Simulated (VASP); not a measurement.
# NiTe2 (R-3m) in VASP: single point with PBE

Aim: the single point of NiTe2 with PBE.

All numbers are computed with VASP 6.6.1; they aren't measurements. Logs are shortened: lines on timing, memory, paths and dates and some standing lists are left out, and cuts for length are marked.

### 1 The cell of the first run

The structure is trigonal, space group R-3m (No. 166). Conventional cell: a = 3.762 Å, b = 3.762 Å, c = 17.390 Å, α = 90.00°, β = 90.00°, γ = 120.00°. Ni (site symmetry -3m) has 6 Te at 2.56 Å within 3.4 Å. Within 3.5 Å of Te (site symmetry 3m) lie 3 Ni at 2.56 Å and 3 Te at 3.47 Å.

### 2 Single point, PBE

File INCAR:

```
SYSTEM = NiTe2
ALGO = Normal
EDIFF = 1E-6
ENCUT = 600
GGA = PE
GGA_COMPAT = .False.
ISIF = 2
ISMEAR = -1
LASPH = .True.
LCHARG = .True.
LELF = .True.
LREAL = .False.
LVHAR = .True.
LWAVE = .False.
NBANDS = 18
NELM = 120
PREC = Accurate
SIGMA = 0.02
```

File KPOINTS:

```
k-points
0
Gamma
  6 6 6
  0 0 0
```

File POSCAR:

```
NiTe2
1.0
    1.8812090422      1.0861165469      5.7965095937
   -1.8812090422      1.0861165469      5.7965095937
    0.0000000000     -2.1722330938      5.7965095937
Ni Te
1 2
Direct
    0.0000000000      0.0000000000      0.0000000000
    0.2556360968      0.2556360968      0.2556360968
    0.7443639032      0.7443639032      0.7443639032
```

Potentials or basis: VASP PAW PBE potentials, release 64 (Ni, Te).

Launch:

```bash
$ cat potpaw_PBE.64/Ni/POTCAR potpaw_PBE.64/Te/POTCAR > POTCAR
$ mpirun -np 1 vasp_std > vasp.out
```

OUTCAR:

```text
SYSTEM = NiTe2
   EDIFF = 1E-6
   ENCUT = 600
   GGA = PE
   ISIF = 2
   ISMEAR = -1
   LASPH = .True.
   LREAL = .False.
   NELM = 120
   PREC = Accurate

 ion  position               nearest neighbor table
   1  0.000  0.000  0.000-   3 2.56   2 2.56   3 2.56   3 2.56   2 2.56   2 2.56
   2  0.256  0.256  0.256-   1 2.56   1 2.56   1 2.56   3 3.47   3 3.47   3 3.47
   3  0.744  0.744  0.744-   1 2.56   1 2.56   1 2.56   2 3.47   2 3.47   2 3.47

  LATTYP: Found a trigonal (rhomboedric) cell.
 ALAT       =     6.1901631710
 COS(alpha) =     0.8152859560

  Lattice vectors:

 A1 = (   1.8812090422,   1.0861165469,   5.7965095937)
 A2 = (  -1.8812090422,   1.0861165469,   5.7965095937)
 A3 = (   0.0000000000,  -2.1722330938,   5.7965095937)

Analysis of symmetry for initial positions (statically):
=====================================================================
 Subroutine PRICEL returns:
 Original cell was already a primitive cell.

 Routine SETGRP: Setting up the symmetry group for a
 trigonal (rhombohedral) supercell.

 Subroutine GETGRP returns: Found 12 space group operations
 (whereof 12 operations were pure point group operations)
 out of a pool of 12 trial point group operations.

The static configuration has the point symmetry D_3d.

Analysis of symmetry for dynamics (positions and initial velocities):
=====================================================================
 Subroutine PRICEL returns:
 Original cell was already a primitive cell.

 Routine SETGRP: Setting up the symmetry group for a
 trigonal (rhombohedral) supercell.

 Subroutine GETGRP returns: Found 12 space group operations
 (whereof 12 operations were pure point group operations)
 out of a pool of 12 trial point group operations.

The dynamic configuration has the point symmetry D_3d.

 Subroutine INISYM returns: Found 12 space group operations
 (whereof 12 operations are pure point group operations),
 and found     1 'primitive' translations

----------------------------------------------------------------------------------------

                                     Primitive cell

  volume of cell :      71.0610

  direct lattice vectors                    reciprocal lattice vectors
     1.881209042  1.086116547  5.796509594     0.265786517  0.153451917  0.057505871
    -1.881209042  1.086116547  5.796509594    -0.265786517  0.153451917  0.057505871
     0.000000000 -2.172233094  5.796509594     0.000000000 -0.306903835  0.057505871

  length of vectors
     6.190163171  6.190163171  6.190163171     0.312244918  0.312244918  0.312244918

  position of ions in fractional coordinates (direct lattice)
     0.000000000  0.000000000  0.000000000
     0.255636097  0.255636097  0.255636097
     0.744363903  0.744363903  0.744363903

  ion indices of the primitive-cell ions
   primitive index   ion index
                 1           1
                 2           2
                 3           3

----------------------------------------------------------------------------------------

 KPOINTS: k-points

Automatic generation of k-mesh.
 Grid dimensions read from file:
 generate k-points for:    6    6    6

 Generating k-lattice:

  Cartesian coordinates                     Fractional coordinates (reciprocal lattice)
     0.044297753  0.025575320  0.009584312     0.166666667  0.000000000  0.000000000
    -0.044297753  0.025575320  0.009584312     0.000000000  0.166666667  0.000000000
     0.000000000 -0.051150639  0.009584312     0.000000000  0.000000000  0.166666667

  Length of vectors
     0.052040820  0.052040820  0.052040820

  Shift w.r.t. Gamma in fractional coordinates (k-lattice)
     0.000000000  0.000000000  0.000000000

 Subroutine IBZKPT returns following result:
 ===========================================

 Found     32 irreducible k-points:

 Following reciprocal coordinates:
            Coordinates               Weight
  0.000000  0.000000  0.000000      1.000000
  0.166667 -0.000000  0.000000      6.000000
  0.333333  0.000000  0.000000      6.000000
  0.500000  0.000000 -0.000000      3.000000
  0.166667  0.166667  0.000000      6.000000
  0.333333  0.166667  0.000000     12.000000
[... 16 lines left out ...]
  0.500000  0.500000  0.166667      6.000000
 -0.333333  0.500000  0.166667     12.000000
 [... further k-points ...]
   k-points           NKPTS =     32   k-points in BZ     NKDIM =     32   number of bands    NBANDS=     18
   number of dos      NEDOS =    301   number of ions     NIONS =      3
   total plane-waves  NPLWV = 125000
   dimension x,y,z NGX =    50 NGY =   50 NGZ =   50
   dimension x,y,z NGXF=   100 NGYF=  100 NGZF=  100
   ions per type =               1   2
   NGX,Y,Z   is equivalent  to a cutoff of  13.43, 13.43, 13.43 a.u.
   NGXF,Y,Z  is equivalent  to a cutoff of  26.86, 26.86, 26.86 a.u.
 SYSTEM =  NiTe2
   PREC   = accura    normal or accurate (medium, high low for compatibility)
   ISTART =      0    job   : 0-new  1-cont  2-samecut
   ICHARG =      2    charge: 1-file 2-atom 10-const
   ISPIN  =      1    spin polarized calculation?
   LNONCOLLINEAR =      F non collinear calculations
   LSORBIT =      F    spin-orbit coupling
   LASPH  =      T    aspherical Exc in radial PAW
   ENCUT  =  600.0 eV  44.10 Ry    6.64 a.u.  12.36 12.36 12.36*2*pi/ulx,y,z
   NELM   =    120;   NELMIN=  2; NELMDL= -5     # of ELM steps
   EDIFF  = 0.1E-05   stopping-criterion for ELM
   LREAL  =      F    real-space projection
   EDIFFG = 0.1E-04   stopping-criterion for IOM
   NSW    =      0    number of steps for IOM
   IBRION =     -1    ionic relax: 0-MD 1-quasi-New 2-CG
   NFREE  =      0    steps in history (QN), initial steepest desc. (CG)
   ISIF   =      2    stress and relaxation
   ISYM   =      2    0-nonsym 1-usesym 2-fastsym
   POTIM  = 0.5000    time-step for ionic-motion
   TEBEG  =    0.0;   TEEND  =   0.0 temperature during run
   PSTRESS=    0.0 pullay stress
   NELECT =      22.0000    total number of electrons
   NUPDOWN=      -1.0000    fix difference up-down
   EMIN   =  10.00;   EMAX   =-10.00  energy-range for DOS
   EFERMI =   0.00;   METHOD = LEGACY
   ISMEAR =    -1;   SIGMA  =   0.02  broadening in eV -4-tet -1-fermi 0-gaus
   EFERMI_NEDOS =   21; number of points for ismear=-14 and -15
   IALGO  =     38    algorithm
   IMIX   =      4    mixing-type and parameters
     AMIX     =   0.40;   BMIX     =  1.00
     AMIX_MAG =   1.60;   BMIX_MAG =  1.00
  volume/ion in A,a.u.               =      23.69       159.85
  Fermi-wavevector in a.u.,A,eV,Ry     =   1.107487  2.092847 16.687918  1.226527
  Thomas-Fermi vector in A             =   2.244002
   LORBIT       =      0    0 simple, 1 ext, 2 COOP (PROOUT), +10 PAW based schemes
   GGA     = PE    functional components
   LHFCALC =     F    Hartree Fock is set to
   AEXX    =    0.0000 exact exchange contribution
   IVDW    =     0    specifies the selected vdW correction
   LEPSILON=     F    determine dielectric tensor
   LRPA    =     F    only Hartree local field effects (RPA)
 non-spin polarized calculation
  energy-cutoff  :      600.00
  volume of cell :       71.06
 maximum number of plane-waves:      2396
 NGX is ok and might be reduce to    50
   NGX = 25   NGY = 25   NGZ = 25

 number of electron      21.9999998 magnetization

 Free energy of the ion-electron system (eV)
  ---------------------------------------------------
  ext. energy  EPLUGINS =         0.00000000
  ---------------------------------------------------
  free energy    TOTEN  =       -12.29240080 eV

  energy without entropy =      -12.28800984  energy(sigma->0) =      -12.29020532

 E-fermi :   7.5737     XC(G=0): -10.1744

 val. band max:        7.5621047068   @ k =  -0.1667   0.3333   0.1667
 cond. band min:       7.5884636389   @ k =  -0.1667   0.5000   0.1667
 fundamental gap:      0.0263589321
 Fermi energy:         7.5737307745

 k-point     1 :       0.0000    0.0000    0.0000
  band No.  band energies     occupation
      1      -6.0373      2.00000
      2      -3.3747      2.00000
      3       1.6602      2.00000
      4       3.9949      2.00000
      5       3.9949      2.00000
      6       5.2741      2.00000
[... 10 lines left out ...]
     17      13.7656      0.00000
     18      16.0047      0.00000

 k-point     2 :       0.1667   -0.0000    0.0000
  band No.  band energies     occupation
      1      -5.7023      2.00000
      2      -3.2729      2.00000
      3       2.0516      2.00000
      4       3.6814      2.00000
      5       4.0682      2.00000
      6       4.9789      2.00000
[... 10 lines left out ...]
     17      14.8707      0.00000
     18      15.7963      0.00000

 k-point     3 :       0.3333    0.0000    0.0000
  band No.  band energies     occupation
      1      -4.7868      2.00000
      2      -3.1656      2.00000
      3       2.5191      2.00000
      4       3.2670      2.00000
      5       3.6666      2.00000
      6       4.1884      2.00000
[... 10 lines left out ...]
     17      16.5489      0.00000
     18      17.1163      0.00000

 k-point     4 :       0.5000    0.0000   -0.0000
  band No.  band energies     occupation
      1      -3.7822      2.00000
      2      -3.5689      2.00000
      3       1.8248      2.00000
      4       3.1458      2.00000
      5       3.9153      2.00000
      6       4.2000      2.00000
[... 10 lines left out ...]
     17      16.2974      0.00000
     18      16.8399      0.00000

 k-point     5 :       0.1667    0.1667    0.0000
  band No.  band energies     occupation
      1      -5.6778      2.00000
      2      -3.3385      2.00000
      3       2.1581      2.00000
      4       3.7156      2.00000
      5       4.0589      2.00000
      6       4.9333      2.00000
[... 10 lines left out ...]
     17      14.8823      0.00000
     18      16.1898      0.00000

 k-point     6 :       0.3333    0.1667    0.0000
  band No.  band energies     occupation
      1      -5.0317      2.00000
      2      -3.2339      2.00000
      3       2.6435      2.00000
      4       3.4563      2.00000
      5       3.9616      2.00000
      6       4.0890      2.00000
[... 10 lines left out ...]
     17      14.8669      0.00000
     18      15.5968      0.00000

 k-point     7 :       0.5000    0.1667    0.0000
  band No.  band energies     occupation
      1      -4.0049      2.00000
      2      -3.3078      2.00000
      3       2.1323      2.00000
      4       2.9636      2.00000
      5       3.6433      2.00000
      6       4.3292      2.00000
[... 10 lines left out ...]
     17      15.0536      0.00000
     18      16.1938      0.00000

 k-point     8 :      -0.3333    0.1667   -0.0000
  band No.  band energies     occupation
      1      -4.1008      2.00000
      2      -3.1852      2.00000
      3       2.2717      2.00000
      4       3.0973      2.00000
      5       3.5123      2.00000
      6       4.1881      2.00000
[... 10 lines left out ...]
     17      15.7791      0.00000
     18      16.8835      0.00000
[... 229 lines left out ...]
     17      14.9155      0.00000
     18      15.6831      0.00000

 k-point    20 :       0.5000    0.3333    0.1667
  band No.  band energies     occupation
      1      -4.8596      2.00000
      2      -3.5433      2.00000
      3       2.6900      2.00000
      4       3.4350      2.00000
      5       4.1028      2.00000
      6       4.2768      2.00000
[... 10 lines left out ...]
     17      14.6729      0.00000
     18      15.1129      0.00000

 k-point    21 :      -0.3333    0.3333    0.1667
  band No.  band energies     occupation
      1      -3.8885      2.00000
      2      -3.4188      2.00000
      3       1.8257      2.00000
      4       2.7121      2.00000
      5       3.9039      2.00000
      6       4.2856      2.00000
[... 10 lines left out ...]
     17      14.7351      0.00000
     18      16.6654      0.00000

 k-point    22 :      -0.1667    0.3333    0.1667
  band No.  band energies     occupation
      1      -4.1098      2.00000
      2      -3.1428      2.00000
      3       2.0504      2.00000
      4       2.7975      2.00000
      5       3.7517      2.00000
      6       4.0727      2.00000
[... 10 lines left out ...]
     17      15.1544      0.00000
     18      15.9990      0.00000

 k-point    23 :       0.5000    0.5000    0.1667
  band No.  band energies     occupation
      1      -4.5550      2.00000
      2      -3.5078      2.00000
      3       2.1524      2.00000
      4       2.8571      2.00000
      5       4.2655      2.00000
      6       4.6188      2.00000
[... 10 lines left out ...]
     17      14.6591      0.00000
     18      14.9933      0.00000

 k-point    24 :      -0.3333    0.5000    0.1667
  band No.  band energies     occupation
      1      -3.9136      2.00000
      2      -3.3616      2.00000
      3       1.6859      2.00000
      4       2.5552      2.00000
      5       3.9261      2.00000
      6       4.2367      2.00000
[... 10 lines left out ...]
     17      15.0097      0.00000
     18      16.2339      0.00000

 [... further k-points ...]

------------------------ aborting loop because EDIFF is reached ----------------------------------------

  FORCE on cell =-STRESS in cart. coord.  units (eV):
  Direction    XX          YY          ZZ          XY          YZ          ZX
  --------------------------------------------------------------------------------------
  -------------------------------------------------------------------------------------
  Total        1.2110643      1.2110643      0.4631052      0.0000000     -0.0000000      0.0000000
  in kB       27.3052701     27.3052701     10.4414054      0.0000000     -0.0000000      0.0000000
  external PRESSURE =      21.6839818 kB  Pullay stress =       0.0000000 kB

 VOLUME and BASIS-vectors are now :
 -----------------------------------------------------------------------------
  energy-cutoff  :      600.00
  volume of cell :       71.06
      direct lattice vectors                 reciprocal lattice vectors
     1.881209042  1.086116547  5.796509594     0.265786517  0.153451917  0.057505871
    -1.881209042  1.086116547  5.796509594    -0.265786517  0.153451917  0.057505871
     0.000000000 -2.172233094  5.796509594     0.000000000 -0.306903835  0.057505871

 POSITION                                       TOTAL-FORCE (eV/Angst)
 -----------------------------------------------------------------------------------
      0.00000      0.00000      0.00000         0.000000     -0.000000     -0.000000
      0.00000      0.00000      4.44539        -0.000000      0.000000     -0.148596
      0.00000      0.00000     12.94414        -0.000000      0.000000      0.148596
 -----------------------------------------------------------------------------------
    total drift:                                0.000000      0.000000      0.000000

  FREE ENERGIE OF THE ION-ELECTRON SYSTEM (eV)
  ---------------------------------------------------
  free  energy   TOTEN  =       -12.2924008010 eV

  energy  without entropy=      -12.2880098450  energy(sigma->0) =      -12.29020532
```

Wall time 2.2 min (1 thread of Intel Xeon 8481C, shared host); peak memory 0.35 GiB.

What came out:

* Free energy: -12.2924 eV
* Pressure: 2.2 GPa
* Largest force: 0.149 eV/Å
* Band gap on the k mesh: zero (bands 11 and 12 overlap by 1.78 eV)

Forces in eV/Å, atoms in the order of the input:
```
Ni   0.000  0.000  0.000
Te   0.000  0.000 -0.149
Te   0.000  0.000  0.149
```

Stress tensor (GPa, compression positive):
```
2.73 0.00 0.00
0.00 2.73 0.00
0.00 0.00 1.04
```

Levels at points of the mesh, in eV from the Fermi level:
```csv
k point,band 7,band 8,band 9,band 10,band 11,band 12,band 13,band 14,band 15,band 16
"(0.00, 0.00, 0.00)",-2.30,-1.82,0.64,0.64,1.51,1.52,1.52,4.37,6.00,6.00
"(0.50, 0.00, 0.00)",-2.49,-2.09,-2.06,-1.97,-1.94,0.19,0.94,3.83,4.47,8.15
"(0.50, 0.50, 0.00)",-2.37,-2.16,-2.09,-1.98,-1.39,1.80,1.87,2.50,4.93,5.30
"(0.50, 0.50, 0.50)",-2.30,-1.92,-1.21,0.27,0.27,1.79,1.79,4.76,6.11,6.51
```

Caveat: spin-orbit coupling is left out, which moves the levels of the heavy elements.

The gap in the log of VASP goes by the Fermi energy; the results here count the filled bands.